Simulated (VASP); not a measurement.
## VASP 6.6.1 run: LuScO₃

INCAR

```
ISIF = 2
SIGMA = 0.02
ENCUT = 520
ISMEAR = -1
EDIFF = 1E-8
LCHARG = .FALSE.
LASPH = .TRUE.
NSW = 0
GGA = PE
LREAL = .FALSE.
LWAVE = .FALSE.
NELM = 120
PREC = Accurate
NBANDS = 27
IBRION = -1
```

KPOINTS

```
KPOINTS created by Atomic Simulation Environment
0
Gamma
6 6 6
0 0 0
```

POSCAR

```
Lu Sc O
 1.0000000000000000
     4.1242209388999997    0.0000000000000000    0.0000000000000000
     0.0000000000000000    4.1242209388999997    0.0000000000000000
     0.0000000000000000    0.0000000000000000    3.9117887730000001
 Lu  Sc  O
   1   1   3
Cartesian
  0.0000000000000000  0.0000000000000000  0.0000000000000000
  2.0621104694499994  2.0621104694499994  1.9558943865000000
  2.0621104694499994  2.0621104694499994  0.0000000000000000
  2.0621104694499994  0.0000000000000000  1.9558943865000000
  0.0000000000000000  2.0621104694499994  1.9558943865000000
```

The recommended PBE PAW datasets give the neutral cell 38 valence electrons.

Command

```
mpirun -np 1 vasp_std
```

Question: Predict the outcome of this run.

Answer: It converged. Results: gap between bands v and c on the k mesh 1.68 eV; least direct gap on the k mesh 1.68 eV; pressure -5.7 GPa. Band v is the last that the valence electrons fill when counted band by band, and c is the next.

OSZICAR

```
N       E                     dE             d eps       ncg     rms          rms(c)
DAV:   1     0.399538093414E+03    0.39954E+03   -0.18887E+04  3249   0.161E+03
DAV:   2     0.311213013567E+00   -0.39923E+03   -0.38585E+03  3597   0.659E+02
DAV:   3    -0.474693320055E+02   -0.47781E+02   -0.46896E+02  3771   0.204E+02
DAV:   4    -0.493577173476E+02   -0.18884E+01   -0.18777E+01  3736   0.325E+01
DAV:   5    -0.494006333392E+02   -0.42916E-01   -0.42832E-01  3568   0.471E+00    0.232E+01
DAV:   6    -0.405604674070E+02    0.88402E+01   -0.45202E+01  3936   0.525E+01    0.133E+01
DAV:   7    -0.402086690206E+02    0.35180E+00   -0.24120E+00  3944   0.137E+01    0.914E+00
DAV:   8    -0.400811905617E+02    0.12748E+00   -0.70510E-01  3736   0.101E+01    0.166E+00
DAV:   9    -0.400652357329E+02    0.15955E-01   -0.61520E-02  3384   0.265E+00    0.706E-01
DAV:  10    -0.400658500814E+02   -0.61435E-03   -0.64180E-03  3648   0.808E-01    0.338E-01
DAV:  11    -0.400658502894E+02   -0.20799E-06   -0.92283E-04  3456   0.279E-01    0.280E-02
DAV:  12    -0.400658683079E+02   -0.18018E-04   -0.85233E-05  3874   0.966E-02    0.302E-02
DAV:  13    -0.400658663692E+02    0.19387E-05   -0.13175E-05  3381   0.286E-02    0.108E-02
DAV:  14    -0.400658665940E+02   -0.22485E-06   -0.41172E-06  3550   0.173E-02    0.243E-03
DAV:  15    -0.400658665625E+02    0.31533E-07   -0.21788E-07  3478   0.413E-03    0.757E-04
DAV:  16    -0.400658666258E+02   -0.63285E-07   -0.22012E-08  2538   0.158E-03    0.266E-04
DAV:  17    -0.400658666146E+02    0.11189E-07   -0.35739E-09  1826   0.115E-03    0.836E-05
DAV:  18    -0.400658666134E+02    0.12055E-08   -0.15548E-09  1733   0.797E-04
   1 F= -.40065867E+02 E0= -.40065867E+02  d E =-.141028E-12
```

On sound settings PBE gives a gap of 1.68 eV on its mesh and a pressure of -5.7 GPa for the intended cell.

Timing: the VASP run behind this (5 atoms in its input) took 59 s on one MPI rank of Intel Xeon Platinum 8488C. The host was shared with other jobs, which can slow a run.
